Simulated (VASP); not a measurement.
A (110) film of SiC (zinc blende) is held to a substrate: the a axis is strained and b keeps its length, while the normal axis and the ions relax (no surfaces; a periodic cell). The unstrained cell:

```yaml
crystal:
  lattice:
    - [4.36000, 0.00000, 0.00000]
    - [0.00000, 3.08299, 0.00000]
    - [0.00000, 0.00000, 3.08299]
  atoms:
    - { symbol: Si, position: [0.00000, 0.00000, 0.00000] }
    - { symbol: Si, position: [0.50000, 0.50000, 0.50000] }
    - { symbol: C, position: [0.25000, 0.00000, 0.50000] }
    - { symbol: C, position: [0.75000, 0.50000, 0.00000] }
```

Level of theory: PBEsol GGA, VASP's PBE PAW potentials (set 64) (plane waves; VASP). The films relaxed at 620 eV, and energies and bands are at 520 eV on a 5×7×7 Γ-centred mesh. The normal strain counts from the unstrained cell above, whose relaxation at 520 eV stopped at its first step and left it at its starting size; gaps come from mesh and path in this cell's own zone, into which the crystal's zone is folded, and 0.00 means none. mBJ runs use the same cells.

```
strain along a (%)  strain along the normal (%)  E over the lowest row (meV/atom)  gap, PBEsol (eV)  gap, mBJ (eV)
------------------  ---------------------------  --------------------------------  ----------------  -------------
-2                                          [?]                               [?]               [?]            [?]
-1                                        +0.23                               0.0              1.11           2.22
+1                                          [?]                               [?]               [?]            [?]
+2                                        -0.58                               3.7              1.10           2.20
```

**Question.** What belongs in the gaps?

**Answer.** 
- +1, strain along the normal (%): -0.32
- +1, E over the lowest row (meV/atom): 0.2
- +1, gap, PBEsol (eV): 1.16
- +1, gap, mBJ (eV): 2.27
- -2, strain along the normal (%): +0.51
- -2, E over the lowest row (meV/atom): 3.3
- -2, gap, PBEsol (eV): 0.98
- -2, gap, mBJ (eV): 2.08

Runs of the series that failed, ran out of time, didn't relax or are held back are left out.

The compound is SiC in the zinc blende structure.
